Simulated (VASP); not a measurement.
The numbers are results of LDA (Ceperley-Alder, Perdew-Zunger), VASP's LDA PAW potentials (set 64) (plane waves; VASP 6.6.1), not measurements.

VASP input:

**INCAR**
```
SYSTEM = Li2Se
PREC = Accurate
ENCUT = 620
EDIFF = 1E-6
NELM = 100
ALGO = Normal
LREAL = .FALSE.
LASPH = .TRUE.
ISMEAR = 0
SIGMA = 0.05
LMAXMIX = 4
LWAVE = .FALSE.
LCHARG = .FALSE.
IBRION = 2
ISIF = 3
NSW = 40
EDIFFG = -0.02
PSTRESS = 50
```

**POSCAR**
```
Li2Se
1.0
  0.0000000000   2.8239016481   2.8239016481
  2.8239016481   0.0000000000   2.8239016481
  2.8239016481   2.8239016481   0.0000000000
Li Se
2 1
Direct
  0.2500000000   0.2500000000   0.2500000000
  0.7500000000   0.7500000000   0.7500000000
  0.0000000000   0.0000000000   0.0000000000
```

**KPOINTS**
```
Automatic mesh
0
Gamma
7 7 7
0 0 0
```

POTCAR, in this order: Li_sv Se (LDA.64 set). Program: vasp_std.

Q: Estimate the energy per atom (σ→0), without the PV term.

A: 
The energy per atom (σ→0) is -4.035 eV/atom.

### OSZICAR
```
...
DAV:   5    -0.123308503873E+02   -0.25040E-02   -0.25036E-02   614   0.130E+00    0.300E+00
DAV:   6    -0.121393325016E+02    0.19152E+00   -0.29212E-01   454   0.239E+00    0.188E+00
DAV:   7    -0.121050433004E+02    0.34289E-01   -0.14490E-01   548   0.176E+00    0.746E-01
DAV:   8    -0.121042798533E+02    0.76345E-03   -0.13155E-02   500   0.854E-01    0.207E-01
DAV:   9    -0.121041489525E+02    0.13090E-03   -0.83346E-04   532   0.163E-01    0.102E-01
DAV:  10    -0.121041832982E+02   -0.34346E-04   -0.59987E-05   468   0.648E-02    0.330E-02
DAV:  11    -0.121041831231E+02    0.17504E-06   -0.53190E-06   510   0.234E-02
   1 F= -.10698660E+02 E0= -.10698660E+02  d E =-.106987E+02
```

The compound is Li2Se in the antifluorite structure. It was relaxed first under an external pressure of 5 GPa. With PSTRESS set, F and E0 in the last line of OSZICAR include the PV term and so are enthalpies; the energy itself is the -12.104 eV per cell of the last DAV line.
